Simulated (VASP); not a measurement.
All values below come from PBE GGA with D3 dispersion (Becke-Johnson damping), VASP's PBE PAW potentials (set 64) (plane waves; VASP).

VASP input:

### POSCAR
```
Sb slab of MoS2/Sb
1.0
  8.3605740000   0.0000000000   0.0000000000
 -4.1802870000   7.2404690000   0.0000000000
  0.0000000000   0.0000000000  20.2630900000
Sb
16
direct
  0.0000000000   0.0000000000   0.3638706296
  0.1666670000   0.3333330000   0.4427605860
  0.3333330000   0.1666670000   0.5572394140
  0.0000000000   0.0000000000   0.6361293704
  0.0000000000   0.5000000000   0.3638706296
  0.1666670000   0.8333330000   0.4427605860
  0.3333330000   0.6666670000   0.5572394140
  0.0000000000   0.5000000000   0.6361293704
  0.5000000000   0.0000000000   0.3638706296
  0.6666670000   0.3333330000   0.4427605860
  0.8333330000   0.1666670000   0.5572394140
  0.5000000000   0.0000000000   0.6361293704
  0.5000000000   0.5000000000   0.3638706296
  0.6666670000   0.8333330000   0.4427605860
  0.8333330000   0.6666670000   0.5572394140
  0.5000000000   0.5000000000   0.6361293704
```

INCAR:
```
SYMPREC = 1E-4
EDIFF = 1E-6
LMAXMIX = 4   ! l cut-off of mixed one-centre charges
LDIPOL = .TRUE.
LASPH = .TRUE.
DIPOL = 0.5 0.5 0.5
LCHARG = .FALSE.
GGA = PE
NELMIN = 4
LORBIT = 11
LVHAR = .TRUE.
NELM = 100
SYSTEM = Sb slab of MoS2/Sb
IVDW = 12   ! D3, Becke-Johnson
ALGO = Normal   ! blocked Davidson
IDIPOL = 3
ENCUT = 350   ! plane-wave cut-off (eV)
LWAVE = .FALSE.
LREAL = Auto
SIGMA = 0.1   ! width (eV)
PREC = Normal
ISMEAR = 1   ! Methfessel-Paxton
```

KPOINTS:
```
kpoints
0
G
 4 4 1
0 0 0
```

POTCAR, in this order: Sb (PBE.64 set). Program: vasp_std. Read from the step before: WAVECAR.

Task: What will the output report for the number of irreducible k-points (NKPTS), largest plane-wave count, number of space-group operations, FFT grid (NGX, NGY, NGZ)?

Result: 
```
Quantity                                      Result
--------------------------------------  ------------
number of irreducible k-points (NKPTS)             4
largest plane-wave count                       18240
number of space-group operations                  12
FFT grid (NGX, NGY, NGZ)                40 × 40 × 96
```

The cell is a thin slab with vacuum, built from Sb (a7).
